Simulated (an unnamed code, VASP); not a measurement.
# CaH2S2: VASP beside the unnamed code, part 3 of 3

One calculation is typed for both programs; each brings its own data sets. How far apart do they land? The cell is generated by rule, not measured, and may not be a known phase. The cell is taken from a series of runs on this material, whose earlier steps may have relaxed, scaled, displaced or heated it; both programs get it as it stands.

VASP 6.6.1 and the unnamed code.

So far: Starting point; the unnamed code: zone-centre phonons, PBE; VASP: zone-centre phonons, PBE.

## 3. VASP: zone-centre phonons, PBE (continued)

Level of this step: PBE; plane waves and PAW (Ca_sv, H, S); invented cell (VASP).

Numbers of over 12 decimals in the logs are rounded to 6 here.

OUTCAR, selected parts (step 3):

```text
ion  position               nearest neighbor table
   1  0.000  0.000  0.000-   4 2.86   5 2.86   4 2.86   5 2.86   5 2.86   4 2.86
   2  0.333  0.667  0.568-   4 1.35
   3  0.667  0.333  0.432-   5 1.35
   4  0.333  0.667  0.786-   2 1.35   1 2.86   1 2.86   1 2.86
   5  0.667  0.333  0.214-   3 1.35   1 2.86   1 2.86   1 2.86

  LATTYP: Found a hexagonal cell.
 ALAT       =     4.4020978823
 C/A-ratio  =     1.4028201633

 Subroutine GETGRP returns: Found 12 space group operations
 (whereof 12 operations were pure point group operations)

The static configuration has the point symmetry D_3d.

 Found     24 irreducible k-points:

   k-points           NKPTS =     24   k-points in BZ     NKDIM =     24   number of bands    NBANDS=     18

   dimension x,y,z NGX =    32 NGY =   32 NGZ =   48
   dimension x,y,z NGXF=    64 NGYF=   64 NGZF=   96

   ENCUT  =  500.0 eV  36.75 Ry    6.06 a.u.   8.03  8.03 11.26*2*pi/ulx,y,z

   NELECT =      24.0000    total number of electrons

 k-points in reciprocal lattice and weights: Automatic mesh
   0.00000000  0.00000000  0.00000000       0.007
   0.16666667  0.00000000  0.00000000       0.042
   0.33333333  0.00000000  0.00000000       0.042
   0.50000000  0.00000000  0.00000000       0.021
   0.16666667  0.16666667  0.00000000       0.042
   0.33333333  0.16666667  0.00000000       0.083
   0.33333333  0.33333333  0.00000000       0.014
   0.00000000  0.00000000  0.25000000       0.014
   0.16666667  0.00000000  0.25000000       0.042
[...]
0.33333333  0.16666667  0.50000000       0.083
   0.33333333  0.33333333  0.50000000       0.014

 average (electrostatic) potential at core
       1 -48.0128       2 -37.1011       3 -37.1011       4 -89.6665       5 -89.6665

  Total        0.0567078      0.0567078     -0.0484154      0.0000000     -0.0000000      0.0000000
  in kB        0.8766817      0.8766817     -0.7484841      0.0000000     -0.0000000      0.0000000
  external PRESSURE =       0.3349597 kB  Pullay stress =       0.0000000 kB

  energy-cutoff  :      500.00
  volume of cell :      103.64
      direct lattice vectors                 reciprocal lattice vectors
     4.402097882  0.000000000  0.000000000     0.227164417  0.131153437  0.000000000
    -2.201048938  3.812328598  0.000000000     0.000000000  0.262306875  0.000000000
     0.000000000  0.000000000  6.175351670     0.000000000  0.000000000  0.161934098

 POSITION                                       TOTAL-FORCE (eV/Angst)
 -----------------------------------------------------------------------------------
      0.00000      0.00000      0.00000        -0.000000      0.000000     -0.000000
[...]
2    -0.00000    -1.28862     0.00000
    3     0.00000     0.00000    -0.96767
 ion    5
    1    -1.28862    -0.00000    -0.00000
    2    -0.00000    -1.28862     0.00000
    3     0.00000     0.00000    -0.96767

 Eigenvectors and eigenvalues of the dynamical matrix
 ----------------------------------------------------

   1 f  =   78.438094 THz   492.841079 2PiTHz 2616.413183 cm-1   324.393745 meV
             X         Y         Z           dx          dy          dz
      0.000000  0.000000  0.000000     0.000000   -0.000000   -0.003241
      0.000000  2.541552  3.504629    -0.000000    0.000000    0.696633
      2.201049  1.270776  2.670723     0.000000   -0.000000    0.696633
      0.000000  2.541552  4.855121     0.000000   -0.000000   -0.121232
      2.201049  1.270776  1.320230    -0.000000    0.000000   -0.121232

   2 f  =   78.256286 THz   491.698744 2PiTHz 2610.348711 cm-1   323.641847 meV
             X         Y         Z           dx          dy          dz
      0.000000  0.000000  0.000000     0.000000    0.000000    0.000000
      0.000000  2.541552  3.504629    -0.000000   -0.000000    0.696454
      2.201049  1.270776  2.670723     0.000000    0.000000   -0.696454
      0.000000  2.541552  4.855121     0.000000   -0.000000   -0.122279
      2.201049  1.270776  1.320230    -0.000000   -0.000000    0.122279

   3 f  =   13.719174 THz    86.200114 2PiTHz  457.622392 cm-1    56.737920 meV
             X         Y         Z           dx          dy          dz
      0.000000  0.000000  0.000000     0.000000   -0.000000    0.000000
      0.000000  2.541552  3.504629     0.352920    0.607573   -0.000000
      2.201049  1.270776  2.670723    -0.352920   -0.607573    0.000000
      0.000000  2.541552  4.855121    -0.039878   -0.068652   -0.000000
      2.201049  1.270776  1.320230     0.039878    0.068652    0.000000

   4 f  =   13.719174 THz    86.200114 2PiTHz  457.622392 cm-1    56.737920 meV
             X         Y         Z           dx          dy          dz
      0.000000  0.000000  0.000000     0.000000    0.000000   -0.000000
      0.000000  2.541552  3.504629    -0.607573    0.352920    0.000000
      2.201049  1.270776  2.670723     0.607573   -0.352920   -0.000000
      0.000000  2.541552  4.855121     0.068652   -0.039878    0.000000
      2.201049  1.270776  1.320230    -0.068652    0.039878   -0.000000

   5 f  =    8.902164 THz    55.933948 2PiTHz  296.944240 cm-1    36.816377 meV
             X         Y         Z           dx          dy          dz
      0.000000  0.000000  0.000000     0.120679    0.207755   -0.000000
      0.000000  2.541552  3.504629     0.321566    0.553596    0.000000
      2.201049  1.270776  2.670723     0.321566    0.553596   -0.000000
      0.000000  2.541552  4.855121    -0.124322   -0.214028    0.000000
      2.201049  1.270776  1.320230    -0.124322   -0.214028   -0.000000

   6 f  =    8.902164 THz    55.933948 2PiTHz  296.944240 cm-1    36.816377 meV
             X         Y         Z           dx          dy          dz
      0.000000  0.000000  0.000000    -0.207755    0.120679    0.000000
      0.000000  2.541552  3.504629    -0.553596    0.321566   -0.000000
      2.201049  1.270776  2.670723    -0.553596    0.321566   -0.000000
      0.000000  2.541552  4.855121     0.214028   -0.124322   -0.000000
      2.201049  1.270776  1.320230     0.214028   -0.124322   -0.000000

   7 f  =    6.702040 THz    42.110161 2PiTHz  223.556002 cm-1    27.717399 meV
             X         Y         Z           dx          dy          dz
      0.000000  0.000000  0.000000    -0.000000    0.000000    0.789943
      0.000000  2.541552  3.504629     0.000000   -0.000000   -0.072553
      2.201049  1.270776  2.670723     0.000000   -0.000000   -0.072553
      0.000000  2.541552  4.855121     0.000000   -0.000000   -0.427471
      2.201049  1.270776  1.320230     0.000000   -0.000000   -0.427471

   8 f  =    6.134398 THz    38.543562 2PiTHz  204.621505 cm-1    25.369822 meV
             X         Y         Z           dx          dy          dz
      0.000000  0.000000  0.000000    -0.377480   -0.649854   -0.000000
      0.000000  2.541552  3.504629     0.142682    0.245636   -0.000000
      2.201049  1.270776  2.670723     0.142682    0.245636    0.000000
      0.000000  2.541552  4.855121     0.185847    0.319946   -0.000000
      2.201049  1.270776  1.320230     0.185847    0.319946    0.000000

   9 f  =    6.134398 THz    38.543562 2PiTHz  204.621505 cm-1    25.369822 meV
             X         Y         Z           dx          dy          dz
      0.000000  0.000000  0.000000     0.649854   -0.377480    0.000000
      0.000000  2.541552  3.504629    -0.245636    0.142682    0.000000
      2.201049  1.270776  2.670723    -0.245636    0.142682   -0.000000
      0.000000  2.541552  4.855121    -0.319946    0.185847    0.000000
      2.201049  1.270776  1.320230    -0.319946    0.185847   -0.000000

  10 f  =    5.818300 THz    36.557459 2PiTHz  194.077608 cm-1    24.062546 meV
             X         Y         Z           dx          dy          dz
      0.000000  0.000000  0.000000    -0.000000   -0.000000   -0.000000
      0.000000  2.541552  3.504629     0.000000    0.000000    0.122279
      2.201049  1.270776  2.670723     0.000000    0.000000   -0.122279
      0.000000  2.541552  4.855121     0.000000    0.000000    0.696454
      2.201049  1.270776  1.320230    -0.000000   -0.000000   -0.696454

  11 f  =    4.386194 THz    27.559271 2PiTHz  146.307688 cm-1    18.139833 meV
             X         Y         Z           dx          dy          dz
      0.000000  0.000000  0.000000    -0.000000   -0.000000    0.000000
      0.000000  2.541552  3.504629     0.039878    0.068652   -0.000000
      2.201049  1.270776  2.670723    -0.039878   -0.068652    0.000000
      0.000000  2.541552  4.855121     0.352919    0.607573   -0.000000
      2.201049  1.270776  1.320230    -0.352919   -0.607573    0.000000

  12 f  =    4.386194 THz    27.559270 2PiTHz  146.307688 cm-1    18.139833 meV
             X         Y         Z           dx          dy          dz
      0.000000  0.000000  0.000000    -0.000000    0.000000    0.000000
      0.000000  2.541552  3.504629     0.068652   -0.039878   -0.000000
      2.201049  1.270776  2.670723    -0.068652    0.039878    0.000000
      0.000000  2.541552  4.855121     0.607573   -0.352919   -0.000000
      2.201049  1.270776  1.320230    -0.607573    0.352919    0.000000

  13 f/i=    0.001596 THz     0.010029 2PiTHz    0.053241 cm-1     0.006601 meV
             X         Y         Z           dx          dy          dz
      0.000000  0.000000  0.000000     0.612683    0.045749   -0.000000
      0.000000  2.541552  3.504629     0.096848    0.007232   -0.000000
      2.201049  1.270776  2.670723     0.096848    0.007232   -0.000000
      0.000000  2.541552  4.855121     0.547867    0.040909   -0.000000
      2.201049  1.270776  1.320230     0.547867    0.040909   -0.000000

  14 f/i=    0.001596 THz     0.010029 2PiTHz    0.053241 cm-1     0.006601 meV
             X         Y         Z           dx          dy          dz
      0.000000  0.000000  0.000000    -0.045749    0.612683    0.000000
      0.000000  2.541552  3.504629    -0.007232    0.096848    0.000000
      2.201049  1.270776  2.670723    -0.007232    0.096848    0.000000
      0.000000  2.541552  4.855121    -0.040909    0.547867    0.000000
      2.201049  1.270776  1.320230    -0.040909    0.547867    0.000000

  15 f/i=    0.009634 THz     0.060534 2PiTHz    0.321367 cm-1     0.039844 meV
             X         Y         Z           dx          dy          dz
      0.000000  0.000000  0.000000    -0.000000    0.000000   -0.613172
      0.000000  2.541552  3.504629    -0.000000    0.000000   -0.097152
      2.201049  1.270776  2.670723    -0.000000    0.000000   -0.097152
      0.000000  2.541552  4.855121    -0.000000    0.000000   -0.550065
      2.201049  1.270776  1.320230    -0.000000    0.000000   -0.550065

 MACROSCOPIC STATIC DIELECTRIC TENSOR IONIC CONTRIBUTION
 ------------------------------------------------------
           2.513386     0.000000     0.000000
           0.000000     2.513386     0.000000
           0.000000     0.000000     1.030046
 ------------------------------------------------------

 ELASTIC MODULI CONTR FROM IONIC RELAXATION (kBar)
 Direction    XX          YY          ZZ          XY          YZ          ZX
 --------------------------------------------------------------------------------
 XX        -204.0412      1.0906   -134.7692     -0.0000    -74.7263     -0.0000
 YY           1.0906   -204.0412   -134.7692     -0.0000     74.7263      0.0000
 ZZ        -134.7692   -134.7692  -1600.5307     -0.0000      0.0000     -0.0000
 XY          -0.0000     -0.0000     -0.0000   -102.5659      0.0000    -75.5110
 YZ         -74.7263     74.7263      0.0000      0.0000   -165.0913     -0.0000
 ZX          -0.0000      0.0000     -0.0000    -75.5110     -0.0000   -166.8976
 --------------------------------------------------------------------------------

 PIEZOELECTRIC TENSOR IONIC CONTR  for field in x, y, z        (C/m^2)
          XX          YY          ZZ          XY          YZ          ZX
  --------------------------------------------------------------------------------
  x    -0.00000     0.00000    -0.00000    -0.00000    -0.00000    -0.00000
  y     0.00000    -0.00000    -0.00000    -0.00000     0.00000     0.00000
  z     0.00000     0.00000     0.00000     0.00000    -0.00000     0.00000
```

## 4. Side by side

Known differences besides the potentials themselves: fixed occupations in the unnamed code, narrow Gaussian smearing in VASP; VASP's response is taken on the typed mesh, the unnamed code refines its own for the field response alone; the cutoff is 979.61 eV in the unnamed code and 500 eV in VASP. Total energies have different zeros and are not compared.

The two programs side by side:

```csv
quantity,unnamed code,VASP,difference
ε∞ xx,3.42,3.42,-0.15 %
ε∞ yy,3.42,3.42,-0.15 %
ε∞ zz,3.04,3.04,+0.09 %
Born charge of Ca1 (mean of the diagonal) (e),2.19,2.19,0.00
Born charge of H2 (mean of the diagonal) (e),0.09,0.09,0.00
Born charge of S4 (mean of the diagonal) (e),-1.18,-1.18,0.00
optical mode 1 to 2 (cm⁻¹),144.8,146.3,-1.03 %
optical mode 3 (cm⁻¹),193.7,194.1,-0.21 %
optical mode 4 to 5 (cm⁻¹),201.1,204.6,-1.75 %
optical mode 6 (cm⁻¹),222.3,223.6,-0.55 %
optical mode 7 to 8 (cm⁻¹),285.9,296.9,-3.73 %
optical mode 9 to 10 (cm⁻¹),449.4,457.6,-1.80 %
optical mode 11 (cm⁻¹),2605.8,2610.3,-0.17 %
optical mode 12 (cm⁻¹),2610.4,2616.4,-0.23 %
```

Modes are paired by rising frequency, not by their patterns, so a pair may set unlike modes beside each other; they are those without the splitting of longitudinal modes.

## 5. Results

```
r.m.s. difference of the optical zone-centre modes, each program's sorted by frequency (zone-centre phonons, PBE) : 6.2 cm⁻¹
difference in optical mode 7 to 8 (zone-centre phonons, PBE)                                                      : -3.7 %
```

What this shows: The r.m.s. difference of the optical zone-centre modes, each program's sorted by frequency is 6.2 cm⁻¹ (zone-centre phonons, PBE). Among the rows given in per cent, the largest difference of the zone-centre phonons, PBE pair is in optical mode 7 to 8, -3.7 %. How closely two codes agree says nothing of how well the functional describes the real material.

What the underlying runs cost (PBE, CaH2S2, 5 atoms, k-mesh 6×6×4), on shared hosts:

| program | run | cutoff | hardware | wall time |
| --- | --- | --- | --- | --- |
| VASP | DFPT phonons and dielectric response | 500 eV | 2 MPI ranks of AMD EPYC 9R45 (Zen 5) | not given |
| unnamed code | DFPT phonons | 979.6 eV | 4 threads of Intel Xeon 6975P-C (Granite Rapids) | 80 s |

[Lines on the potential files, build, host, timing and source positions are cut from VASP's logs without a mark.]

[Logs are printed without paths, hosts, clocks, repeated set-up lines and the standing remarks that a program may print on its own settings, such as how far it seeks lower states.]

[Hosts, paths, dates, database ids (printed as entryN), source tags and the programs' standing remarks are cut or masked in the printed files.]

[VASP runs that did not converge can be left out without a line of their own.]
